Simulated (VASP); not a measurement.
Method: SCAN meta-GGA, VASP's PBE PAW potentials (set 64) (plane waves; VASP).

VASP ran on this input.

INCAR:
```
! general
SYSTEM  = TaS2
PREC    = Accurate
ENCUT   = 400
LREAL   = F
LASPH   = T

! electronic loop
EDIFF   = 1E-7
NELM    = 100
ALGO    = Normal
LMAXMIX = 6
LMIXTAU = T

! smearing
ISMEAR  = -5

! functional
METAGGA = SCAN

! ions
ISIF    = 2

! output
LWAVE   = F
LCHARG  = F
LORBIT  = 11
NEDOS   = 601

! other
LEFG    = T
```

File POSCAR:
```
TaS2
1.0
  3.3202421462   0.0000000000   0.0000000000
 -1.6601210730   2.8754138562   0.0000000000
  0.0000000000   0.0000000000  12.6017521421
Ta S
2 4
Direct
  0.0000000000   0.0000000000   0.2500000000
  0.0000000000   0.0000000000   0.7500000000
  0.3333330000   0.6666670000   0.1272486608
  0.6666670000   0.3333330000   0.6272486608
  0.3333330000   0.6666670000   0.3727513392
  0.6666670000   0.3333330000   0.8727513392
```

KPOINTS_OPT:
```
k-points along high-symmetry lines
6
Line-mode
Reciprocal
  0.000000   0.000000   0.000000 ! GAMMA
  0.500000   0.000000   0.000000 ! M

  0.500000   0.000000   0.000000 ! M
  0.333333   0.333333   0.000000 ! K

  0.333333   0.333333   0.000000 ! K
  0.000000   0.000000   0.000000 ! GAMMA

  0.000000   0.000000   0.000000 ! GAMMA
  0.000000   0.000000   0.500000 ! A

  0.000000   0.000000   0.500000 ! A
  0.500000   0.000000   0.500000 ! L

  0.500000   0.000000   0.500000 ! L
  0.333333   0.333333   0.500000 ! H

  0.333333   0.333333   0.500000 ! H
  0.000000   0.000000   0.500000 ! A

  0.500000   0.000000   0.500000 ! L
  0.500000   0.000000   0.000000 ! M

  0.333333   0.333333   0.500000 ! H
  0.333333   0.333333   0.000000 ! K
```

File KPOINTS:
```
Automatic mesh
0
Gamma
12 12 3
0 0 0
```

POTCAR, in this order: Ta_pv S (PBE.64 set). Program: vasp_std.

The run wrote:

### OUTCAR
```
 ion  position               nearest neighbor table
   1  0.000  0.000  0.250-   3 2.46   5 2.46   3 2.46   5 2.46   3 2.46   5 2.46
   2  0.000  0.000  0.750-   4 2.46   6 2.46   4 2.46   6 2.46   4 2.46   6 2.46
   3  0.333  0.667  0.127-   1 2.46   1 2.46   1 2.46
   4  0.667  0.333  0.627-   2 2.46   2 2.46   2 2.46
   5  0.333  0.667  0.373-   1 2.46   1 2.46   1 2.46
   6  0.667  0.333  0.873-   2 2.46   2 2.46   2 2.46
  LATTYP: Found a hexagonal cell.
 ALAT       =     3.3202421462
 C/A-ratio  =     3.7954316544
 Subroutine PRICEL returns:
 Original cell was already a primitive cell.
 Subroutine GETGRP returns: Found 24 space group operations
The static configuration has the point symmetry D_3d.
 The point group associated with its full space group is D_6h.
The dynamic configuration has the point symmetry D_3d.
 Subroutine INISYM returns: Found 24 space group operations
 Subroutine IBZKPT returns following result:
 Found     38 irreducible k-points:

 Following reciprocal coordinates:
            Coordinates               Weight
  0.000000  0.000000  0.000000      1.000000
  0.083333  0.000000  0.000000      6.000000
  0.166667  0.000000  0.000000      6.000000
  0.250000  0.000000  0.000000      6.000000
  0.333333  0.000000  0.000000      6.000000
  0.416667  0.000000  0.000000      6.000000
  0.500000  0.000000  0.000000      3.000000
  0.083333  0.083333  0.000000      6.000000
  0.166667  0.083333  0.000000     12.000000
  0.250000  0.083333  0.000000     12.000000
  0.333333  0.083333  0.000000     12.000000
  0.416667  0.083333  0.000000     12.000000
  0.166667  0.166667  0.000000      6.000000
  0.250000  0.166667  0.000000     12.000000
  0.333333  0.166667  0.000000     12.000000
  0.416667  0.166667  0.000000      6.000000
  0.250000  0.250000  0.000000      6.000000
  0.333333  0.250000  0.000000     12.000000
...
```

### OSZICAR
```
       N       E                     dE             d eps       ncg     rms          rms(c)
DAV:   1     0.178569080245E+03    0.17857E+03   -0.21174E+04  2204   0.133E+03
DAV:   2    -0.173218800165E+03   -0.35179E+03   -0.34506E+03  2508   0.344E+02
DAV:   3    -0.192770323534E+03   -0.19552E+02   -0.19280E+02  2496   0.764E+01
DAV:   4    -0.193222938077E+03   -0.45261E+00   -0.44996E+00  2528   0.120E+01
DAV:   5    -0.193234882517E+03   -0.11944E-01   -0.11904E-01  2623   0.186E+00    0.302E+01
DAV:   6    -0.184514363135E+03    0.87205E+01   -0.14484E+01  2443   0.262E+01    0.164E+01
DAV:   7    -0.179787938077E+03    0.47264E+01   -0.29095E+00  2381   0.962E+00    0.442E+00
DAV:   8    -0.180480627896E+03   -0.69269E+00   -0.11467E+00  2552   0.762E+00    0.256E+00
DAV:   9    -0.178692437342E+03    0.17882E+01   -0.46429E-01  2250   0.542E+00    0.108E+00
DAV:  10    -0.178161909324E+03    0.53053E+00   -0.27579E-01  2202   0.423E+00    0.508E-01
DAV:  11    -0.178244764783E+03   -0.82855E-01   -0.22607E-01  2220   0.425E+00    0.170E-01
DAV:  12    -0.178482434235E+03   -0.23767E+00   -0.24662E-01  2204   0.405E+00    0.284E-01
DAV:  13    -0.178485034449E+03   -0.26002E-02   -0.63039E-03  2794   0.444E-01    0.317E-01
DAV:  14    -0.178485088072E+03   -0.53623E-04   -0.82672E-05  2485   0.593E-02    0.313E-01
DAV:  15    -0.178483536455E+03    0.15516E-02   -0.21711E-03  2501   0.299E-01    0.318E-01
DAV:  16    -0.178478831440E+03    0.47050E-02   -0.71563E-03  2338   0.724E-01    0.503E-01
DAV:  17    -0.178480804765E+03   -0.19733E-02   -0.27124E-03  2327   0.394E-01    0.505E-01
DAV:  18    -0.178481015290E+03   -0.21052E-03   -0.44558E-03  2470   0.452E-01    0.333E-01
DAV:  19    -0.178482303807E+03   -0.12885E-02   -0.89400E-04  2772   0.199E-01    0.481E-01
DAV:  20    -0.178481558039E+03    0.74577E-03   -0.13080E-03  2659   0.231E-01    0.307E-01
DAV:  21    -0.178480435196E+03    0.11228E-02   -0.30384E-03  2776   0.330E-01    0.790E-02
DAV:  22    -0.178480464588E+03   -0.29392E-04   -0.19655E-04  2292   0.116E-01    0.107E-01
DAV:  23    -0.178480765317E+03   -0.30073E-03   -0.28422E-04  2397   0.124E-01    0.159E-01
DAV:  24    -0.178480600609E+03    0.16471E-03   -0.47834E-04  2584   0.153E-01    0.742E-02
DAV:  25    -0.178480454951E+03    0.14566E-03   -0.65602E-04  2737   0.143E-01    0.717E-02
DAV:  26    -0.178480475153E+03   -0.20202E-04   -0.40964E-05  2314   0.415E-02    0.533E-02
DAV:  27    -0.178480475752E+03   -0.59879E-06   -0.33076E-06  2355   0.155E-02    0.467E-02
DAV:  28    -0.178480485598E+03   -0.98457E-05   -0.57445E-06  2265   0.213E-02    0.358E-02
DAV:  29    -0.178480485113E+03    0.48502E-06   -0.14632E-06  2589   0.722E-03    0.291E-02
DAV:  30    -0.178480489330E+03   -0.42178E-05   -0.13320E-06  2462   0.829E-03    0.228E-02
DAV:  31    -0.178480490690E+03   -0.13597E-05   -0.13740E-06  2644   0.732E-03    0.128E-02
DAV:  32    -0.178480496953E+03   -0.62629E-05   -0.38279E-07  2014   0.544E-03    0.818E-03
DAV:  33    -0.178480497668E+03   -0.71450E-06   -0.89373E-08  1329   0.234E-03    0.621E-03
DAV:  34    -0.178480498639E+03   -0.97098E-06   -0.17214E-07  1531   0.241E-03    0.510E-03
DAV:  35    -0.178480499663E+03   -0.10247E-05   -0.12850E-07  1392   0.335E-03    0.139E-03
DAV:  36    -0.178480500153E+03   -0.49008E-06   -0.29032E-08  1320   0.108E-03    0.616E-04
DAV:  37    -0.178480499954E+03    0.19974E-06   -0.12452E-08  1314   0.685E-04    0.484E-04
DAV:  38    -0.178480499688E+03    0.26618E-06   -0.53686E-09  1314   0.510E-04    0.432E-04
DAV:  39    -0.178480499703E+03   -0.15109E-07   -0.17668E-09  1305   0.208E-04
   1 F= -.17848050E+03 E0= -.17848050E+03  d E =0.000000E+00
       N       E                     dE             ncg
       N       E                     dE             ncg
```

File OUTCAR:
```
------------------------ aborting loop because EDIFF is reached ----------------------------------------
  FORCE on cell =-STRESS in cart. coord.  units (eV):
  Direction    XX          YY          ZZ          XY          YZ          ZX
  --------------------------------------------------------------------------------------
  Total       -0.0218102     -0.0218102     -0.1510666     -0.0000000      0.0000000     -0.0000000
  in kB       -0.2904483     -0.2904482     -2.0117680     -0.0000000      0.0000000     -0.0000000
  external PRESSURE =      -0.8642215 kB  Pullay stress =       0.0000000 kB
  volume of cell :      120.31
      direct lattice vectors                 reciprocal lattice vectors
     3.320242146  0.000000000  0.000000000     0.301182852  0.173888012  0.000000000
    -1.660121073  2.875413856  0.000000000     0.000000000  0.347776025  0.000000000
     0.000000000  0.000000000 12.601752142     0.000000000  0.000000000  0.079354044
 POSITION                                       TOTAL-FORCE (eV/Angst)
 -----------------------------------------------------------------------------------
      0.00000      0.00000      3.15044        -0.000000      0.000000      0.000000
      0.00000      0.00000      9.45131         0.000000      0.000000      0.000000
     -0.00000      1.91694      1.60356        -0.000000      0.000000      0.002441
      1.66012      0.95847      7.90443         0.000000     -0.000000      0.002441
     -0.00000      1.91694      4.69732        -0.000000      0.000000     -0.002441
      1.66012      0.95847     10.99820         0.000000     -0.000000     -0.002441
 -----------------------------------------------------------------------------------
    total drift:                               -0.000000      0.000000      0.000000
  FREE ENERGIE OF THE ION-ELECTRON SYSTEM (eV)
  ---------------------------------------------------
  free  energy   TOTEN  =      -178.4804997026 eV

  energy  without entropy=     -178.4804997026  energy(sigma->0) =     -178.48049970

 total charge

# of ion       s       p       d       tot
------------------------------------------
    1        0.273   6.222   2.320   8.816
    2        0.273   6.222   2.320   8.816
    3        1.347   2.407   0.000   3.755
    4        1.347   2.407   0.000   3.755
    5        1.347   2.407   0.000   3.755
    6        1.347   2.407   0.000   3.755
--------------------------------------------------
tot          5.936  22.074   4.640  32.650

 Electric field gradients after diagonalization (V/A^2)
 (convention: |V_zz| > |V_xx| > |V_yy|)
----------------------------------------------------------------------
 ion       V_xx      V_yy      V_zz     asymmetry (V_yy - V_xx)/ V_zz
----------------------------------------------------------------------
   1      72.123    72.118  -144.241       0.000
   2      72.123    72.118  -144.241       0.000
   3      19.319    19.319   -38.638       0.000
   4      19.319    19.319   -38.638       0.000
   5      19.319    19.319   -38.638       0.000
   6      19.319    19.319   -38.638       0.000
```
(Selected blocks of OUTCAR.)

For a metal the tetrahedron method with Blöchl corrections gives inexact stress and forces.

The structure comes from a measured TaS2 entry (P6_3/mmc) of the Crystallography Open Database, whose conditions weren't checked. It was relaxed first.
